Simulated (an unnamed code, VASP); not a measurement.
**SbAs (puckered sheet): VASP beside the unnamed code**

```
CELL_PARAMETERS angstrom
4.05528 0.00000 0.00000
0.00000 4.39802 0.00000
0.00000 0.00000 18.83880
ATOMIC_POSITIONS crystal
As 0.00000 0.04507 0.57534
As 0.50000 0.54507 0.42466
Sb 0.50000 0.45493 0.56314
Sb 0.00000 0.95493 0.43686
```

Alike in both runs: task single point; functional PBEsol; k mesh 9 × 8 × 1; occupations fermi-dirac, width 0.05 eV; no spin polarisation.

|  | VASP | unnamed code |
| --- | --- | --- |
| version | VASP 6.6.1 | unnamed code |
| potentials or method | VASP PAW PBE potentials, release 64 (As, Sb), cutoff 520 eV | all-electron LAPW, scalar-relativistic |

VASP gave:

```
rms of the force components (eV/Å) : 0.048
```

Question: What did the unnamed code give for the same quantities?

Answer: rms of the force components (eV/Å): 0.012.

The unnamed code ran all-electron here, so the differences hold the error of VASP's frozen core and of both bases.

Caveats: the PAW data sets were made with another functional, which shifts forces and pressure a little (VASP); spin-orbit coupling is left out, which moves the levels of the heavy elements. PBEsol gaps usually lie below the measured ones, often by a third to a half.

How long it took:

- unnamed code: 214 s of wall time on 2 threads of an Arm Neoverse V2, started by `dft run input.yaml --threads 2 --pin off --max-ram 5120MiB --backend cpu --events-out ev --progress --plain --runs-dir out`.

Each run was timed once on a host shared with other jobs, which can slow it. A run may also have computed things that aren't shown. The unnamed code was a development build.
